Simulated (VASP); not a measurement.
# CaGaSiH (P1) in VASP: single point with r2SCAN

Aim: the single point of CaGaSiH with r2SCAN.

Program: VASP 6.6.1. These are calculated values, not measurements. Logs are shortened: lines on timing, memory, paths and dates and some standing lists are left out, and cuts for length are marked.

### 1 The cell of the first run

The typed cell holds 4 atoms: a = 4.048 Å, b = 4.082 Å, c = 4.823 Å, α = 89.92°, β = 90.74°, γ = 118.96°.

### 2 Single point, r2SCAN, collinear spin

The input, POSCAR:

```
CaGaSiH
1.0
    4.0479860000      0.0272390000     -0.0264210000
   -2.0004030000      3.5580410000      0.0031820000
   -0.0307590000     -0.0134810000      4.8228020000
H Si Ga Ca
1 1 1 1
Direct
    0.6606750000      0.3151510000      0.9299800000
    0.3363640000      0.6784410000      0.4277820000
    0.6510690000      0.3237650000      0.5627380000
    0.9822340000      0.9750970000      0.9934250000
```

The input, INCAR.step1:

```
SYSTEM = CaGaSiH
ALGO = Normal
EDIFF = 1E-4
ENCUT = 520
GGA = PE
ISMEAR = -1
ISPIN = 2
LASPH = .TRUE.
LCHARG = .FALSE.
LREAL = .FALSE.
LWAVE = .TRUE.
MAGMOM = 0.25 0.25 0.25 0.25
NBANDS = 26
NELECT = 29.0
NELM = 150
PREC = Accurate
SIGMA = 0.0594
```

The input, INCAR.step2:

```
SYSTEM = CaGaSiH
ALGO = Normal
EDIFF = 1E-6
ENCUT = 520
ISIF = 2
ISMEAR = -1
ISPIN = 2
ISTART = 1
LASPH = .TRUE.
LCHARG = .TRUE.
LELF = .TRUE.
LMIXTAU = .TRUE.
LORBIT = 11
LREAL = .FALSE.
LVHAR = .TRUE.
LWAVE = .FALSE.
MAGMOM = 0.25 0.25 0.25 0.25
METAGGA = R2SCAN
NBANDS = 26
NELECT = 29.0
NELM = 150
PREC = Accurate
SIGMA = 0.0594
```

The input, KPOINTS:

```
Automatic mesh
0
Gamma
  5 5 4
  0 0.5 0.5
```

Potentials or basis: VASP PAW PBE potentials, release 64 (H, Si, Ga_d, Ca_sv).

Command:

```
$ cat potpaw_PBE.64/H/POTCAR potpaw_PBE.64/Si/POTCAR potpaw_PBE.64/Ga_d/POTCAR potpaw_PBE.64/Ca_sv/POTCAR > POTCAR
$ cp INCAR.step1 INCAR
$ mpirun -np 1 vasp_std > vasp.out
$ cp INCAR.step2 INCAR
$ mpirun -np 1 vasp_std > vasp.out
```

OUTCAR:

```text
SYSTEM = CaGaSiH
   EDIFF = 1E-6
   ENCUT = 520
   ISIF = 2
   ISMEAR = -1
   ISPIN = 2
   ISTART = 1
   LASPH = .TRUE.
   LORBIT = 11
   LREAL = .FALSE.
   METAGGA = R2SCAN
   NELECT = 29.0
   NELM = 150
   PREC = Accurate

 ion  position               nearest neighbor table
   1  0.661  0.315  0.930-   3 1.77
   2  0.336  0.678  0.428-   3 2.39   3 2.43   3 2.52   4 3.08   4 3.12
   3  0.651  0.324  0.563-   1 1.77   2 2.39   2 2.43   2 2.52
   4  0.982  0.975  0.993-   2 3.08   2 3.12

  LATTYP: Found a triclinic cell.
 ALAT       =     4.0481638663
 B/A-ratio  =     1.0083146378
 C/A-ratio  =     1.1913843133
 COS(alpha) =     0.0014685644
 COS(beta)  =     0.0129227054
 COS(gamma) =     0.4841941545

  Lattice vectors:

 A1 = (   4.0479860000,   0.0272390000,  -0.0264210000)
 A2 = (   2.0004030000,  -3.5580410000,  -0.0031820000)
 A3 = (   0.0307590000,   0.0134810000,  -4.8228020000)

Analysis of symmetry for initial positions (statically):
=====================================================================
 Subroutine PRICEL returns:
 Original cell was already a primitive cell.

 Routine SETGRP: Setting up the symmetry group for a
 triclinic supercell.

 Subroutine GETGRP returns: Found  1 space group operations
 (whereof  1 operations were pure point group operations)
 out of a pool of  2 trial point group operations.

The static configuration has the point symmetry C_1 .

Analysis of symmetry for dynamics (positions and initial velocities):
=====================================================================
 Subroutine PRICEL returns:
 Original cell was already a primitive cell.

 Routine SETGRP: Setting up the symmetry group for a
 triclinic supercell.

 Subroutine GETGRP returns: Found  1 space group operations
 (whereof  1 operations were pure point group operations)
 out of a pool of  2 trial point group operations.

The dynamic configuration has the point symmetry C_1 .

Analysis of structural, dynamic, and magnetic symmetry:
=====================================================================
 Subroutine PRICEL returns:
 Original cell was already a primitive cell.

 Routine SETGRP: Setting up the symmetry group for a
 triclinic supercell.

 Subroutine GETGRP returns: Found  1 space group operations
 (whereof  1 operations were pure point group operations)
 out of a pool of  2 trial point group operations.

The overall configuration has the point symmetry C_1 .

 Subroutine INISYM returns: Found  1 space group operations
 (whereof  1 operations are pure point group operations),
 and found     1 'primitive' translations

----------------------------------------------------------------------------------------

                                     Primitive cell

  volume of cell :      69.7217

  direct lattice vectors                    reciprocal lattice vectors
     4.047986000  0.027239000 -0.026421000     0.246118096  0.138370849  0.001956482
    -2.000403000  3.558041000  0.003182000    -0.001879073  0.279996393  0.000770679
    -0.030759000 -0.013481000  4.822802000     0.001349561  0.000573307  0.207358552

  length of vectors
     4.048163866  4.081822883  4.822918928     0.282355161  0.280003759  0.207363736

  position of ions in fractional coordinates (direct lattice)
     0.660675000  0.315151000  0.929980000
     0.336364000  0.678441000  0.427782000
     0.651069000  0.323765000  0.562738000
     0.982234000  0.975097000  0.993425000

  ion indices of the primitive-cell ions
   primitive index   ion index
                 1           1
                 2           2
                 3           3
                 4           4

----------------------------------------------------------------------------------------

 KPOINTS: Automatic mesh

Automatic generation of k-mesh.
 Grid dimensions read from file:
 generate k-points for:    5    5    4

 Generating k-lattice:

  Cartesian coordinates                     Fractional coordinates (reciprocal lattice)
     0.049223619  0.027674170  0.000391296     0.200000000  0.000000000  0.000000000
    -0.000375815  0.055999279  0.000154136    -0.000000000  0.200000000  0.000000000
     0.000337390  0.000143327  0.051839638     0.000000000 -0.000000000  0.250000000

  Length of vectors
     0.056471032  0.056000752  0.051840934

  Shift w.r.t. Gamma in fractional coordinates (k-lattice)
     0.000000000  0.500000000  0.500000000

 Subroutine IBZKPT returns following result:
 ===========================================

 Found     50 irreducible k-points:

 Following reciprocal coordinates:
            Coordinates               Weight
  0.000000  0.100000  0.125000      2.000000
  0.200000  0.100000  0.125000      2.000000
  0.400000  0.100000  0.125000      2.000000
 -0.400000  0.100000  0.125000      2.000000
 -0.200000  0.100000  0.125000      2.000000
 -0.000000  0.300000  0.125000      2.000000
[... 16 lines left out ...]
  0.400000 -0.100000  0.125000      2.000000
 -0.400000 -0.100000  0.125000      2.000000
 [... further k-points ...]
   k-points           NKPTS =     50   k-points in BZ     NKDIM =     50   number of bands    NBANDS=     26
   number of dos      NEDOS =    301   number of ions     NIONS =      4
   total plane-waves  NPLWV =  32400
   dimension x,y,z NGX =    30 NGY =   30 NGZ =   36
   dimension x,y,z NGXF=    60 NGYF=   60 NGZF=   72
   ions per type =               1   1   1   1
   NGX,Y,Z   is equivalent  to a cutoff of  12.32, 12.22, 12.41 a.u.
   NGXF,Y,Z  is equivalent  to a cutoff of  24.64, 24.44, 24.82 a.u.
 SYSTEM =  CaGaSiH
   PREC   = accura    normal or accurate (medium, high low for compatibility)
   ISTART =      1    job   : 0-new  1-cont  2-samecut
   ICHARG =      0    charge: 1-file 2-atom 10-const
   ISPIN  =      2    spin polarized calculation?
   LNONCOLLINEAR =      F non collinear calculations
   LSORBIT =      F    spin-orbit coupling
   LASPH  =      T    aspherical Exc in radial PAW
   ENCUT  =  520.0 eV  38.22 Ry    6.18 a.u.   7.53  7.59  8.97*2*pi/ulx,y,z
   NELM   =    150;   NELMIN=  2; NELMDL=  0     # of ELM steps
   EDIFF  = 0.1E-05   stopping-criterion for ELM
   LREAL  =      F    real-space projection
   EDIFFG = 0.1E-04   stopping-criterion for IOM
   NSW    =      0    number of steps for IOM
   IBRION =     -1    ionic relax: 0-MD 1-quasi-New 2-CG
   NFREE  =      0    steps in history (QN), initial steepest desc. (CG)
   ISIF   =      2    stress and relaxation
   ISYM   =      2    0-nonsym 1-usesym 2-fastsym
   POTIM  = 0.5000    time-step for ionic-motion
   TEBEG  =    0.0;   TEEND  =   0.0 temperature during run
   PSTRESS=    0.0 pullay stress
   NELECT =      29.0000    total number of electrons
   NUPDOWN=      -1.0000    fix difference up-down
   EMIN   =  10.00;   EMAX   =-10.00  energy-range for DOS
   EFERMI =   0.00;   METHOD = LEGACY
   ISMEAR =    -1;   SIGMA  =   0.06  broadening in eV -4-tet -1-fermi 0-gaus
   EFERMI_NEDOS =   21; number of points for ismear=-14 and -15
   IALGO  =     38    algorithm
   IMIX   =      4    mixing-type and parameters
     AMIX     =   0.40;   BMIX     =  1.00
     AMIX_MAG =   1.60;   BMIX_MAG =  1.00
  volume/ion in A,a.u.               =      17.43       117.63
  Fermi-wavevector in a.u.,A,eV,Ry     =   1.222038  2.309318 20.318640  1.493378
  Thomas-Fermi vector in A             =   2.357199
   LORBIT       =     11    0 simple, 1 ext, 2 COOP (PROOUT), +10 PAW based schemes
   METAGGA = R2SCAN    functional components
   LHFCALC =     F    Hartree Fock is set to
   AEXX    =    0.0000 exact exchange contribution
   IVDW    =     0    specifies the selected vdW correction
   LEPSILON=     F    determine dielectric tensor
   LRPA    =     F    only Hartree local field effects (RPA)
 spin polarized calculation
  energy-cutoff  :      520.00
  volume of cell :       69.72
 maximum number of plane-waves:      1899
 NGX is ok and might be reduce to    30
   NGX = 15   NGY = 15   NGZ = 17

 number of electron      28.9999997 magnetization      -0.0000517

 number of electron      28.9999997 magnetization       0.0000046

 Free energy of the ion-electron system (eV)
  ---------------------------------------------------
  ext. energy  EPLUGINS =         0.00000000
  ---------------------------------------------------
  free energy    TOTEN  =       -26.54415492 eV

  energy without entropy =      -26.51657884  energy(sigma->0) =      -26.53036688

 E-fermi :   6.1471     XC(G=0): -10.6775

 val. band max:        6.1430864743   @ k =   0.4000   0.1000   0.1250
 cond. band min:       6.1704096563   @ k =   0.4000   0.1000   0.3750
 fundamental gap:      0.0273231820
 Fermi energy:         6.1470627260

 spin component 1

 k-point     1 :       0.0000    0.1000    0.1250
  band No.  band energies     occupation
      1     -38.1914      1.00000
      2     -18.4055      1.00000
      3     -18.3340      1.00000
      4     -18.3160      1.00000
      5     -10.7994      1.00000
      6     -10.7521      1.00000
[... 685 lines left out ...]
     25      14.2491      0.00000
     26      14.9205      0.00000

 [... further k-points ...]

 spin component 2

 k-point     1 :       0.0000    0.1000    0.1250
  band No.  band energies     occupation
      1     -38.1914      1.00000
      2     -18.4055      1.00000
      3     -18.3340      1.00000
      4     -18.3160      1.00000
      5     -10.7994      1.00000
      6     -10.7521      1.00000
[... 685 lines left out ...]
     25      14.2491      0.00000
     26      14.9205      0.00000

 [... further k-points ...]

------------------------ aborting loop because EDIFF is reached ----------------------------------------

  FORCE on cell =-STRESS in cart. coord.  units (eV):
  Direction    XX          YY          ZZ          XY          YZ          ZX
  --------------------------------------------------------------------------------------
  -------------------------------------------------------------------------------------
  Total        7.2257857      6.3550819      7.9216673     -0.1295224      0.2753388      0.3331438
  in kB      166.0457414    146.0373067    182.0368281     -2.9763747      6.3271787      7.6555146
  external PRESSURE =     164.7066254 kB  Pullay stress =       0.0000000 kB

 VOLUME and BASIS-vectors are now :
 -----------------------------------------------------------------------------
  energy-cutoff  :      520.00
  volume of cell :       69.72
      direct lattice vectors                 reciprocal lattice vectors
     4.047986000  0.027239000 -0.026421000     0.246118096  0.138370849  0.001956482
    -2.000403000  3.558041000  0.003182000    -0.001879073  0.279996393  0.000770679
    -0.030759000 -0.013481000  4.822802000     0.001349561  0.000573307  0.207358552

 POSITION                                       TOTAL-FORCE (eV/Angst)
 -----------------------------------------------------------------------------------
      2.01537      1.12678      4.46866        -0.068329      0.083789      0.477016
     -0.00872      2.41732      2.05638        -0.278175     -0.557732      0.163508
      1.97055      1.16212      2.69780         0.332088      0.430917     -0.750158
      1.99493      3.48280      4.76824         0.014416      0.043025      0.109635
 -----------------------------------------------------------------------------------
    total drift:                               -0.007444      0.005434      0.007021

  FREE ENERGIE OF THE ION-ELECTRON SYSTEM (eV)
  ---------------------------------------------------
  free  energy   TOTEN  =       -26.5441549158 eV

  energy  without entropy=      -26.5165788417  energy(sigma->0) =      -26.53036688

 total charge

# of ion       s       p       d       tot
------------------------------------------
    1        0.552   0.012   0.000   0.564
    2        0.772   0.965   0.000   1.737
    3        0.910   0.965  10.004  11.879
    4        2.033   5.847   0.376   8.256
--------------------------------------------------
tot          4.268   7.789  10.379  22.436

 magnetization (x)

# of ion       s       p       d       tot
------------------------------------------
    1       -0.000   0.000   0.000   0.000
    2        0.000   0.000   0.000   0.000
    3        0.000   0.000   0.000   0.000
    4       -0.000   0.000   0.000   0.000
--------------------------------------------------
tot          0.000   0.000   0.000   0.000
```

It took 3.8 min on 1 thread of Intel Xeon 6975P-C (Granite Rapids), shared host; peak memory 0.32 GiB.

Results:

```
Free energy                                           : -26.5442 eV
Largest force                                         : 0.927 eV/Å
Net moment                                            : 0.00 μB per cell
Valence electrons inside the program's atomic spheres : H 0.56; Si 1.74; Ga 11.88; Ca 8.26
```

Forces on the atoms (eV/Å):
```
H   -0.068  0.084  0.477
Si  -0.278 -0.558  0.164
Ga   0.332  0.431 -0.750
Ca   0.014  0.043  0.110
```

Caveat: the cell carries a net charge on a neutralising background, which shifts energy and pressure; the cell is charged against a uniform background, so pressure and absolute levels hang on convention; the PAW data sets were made with another functional, which shifts forces and pressure a little.
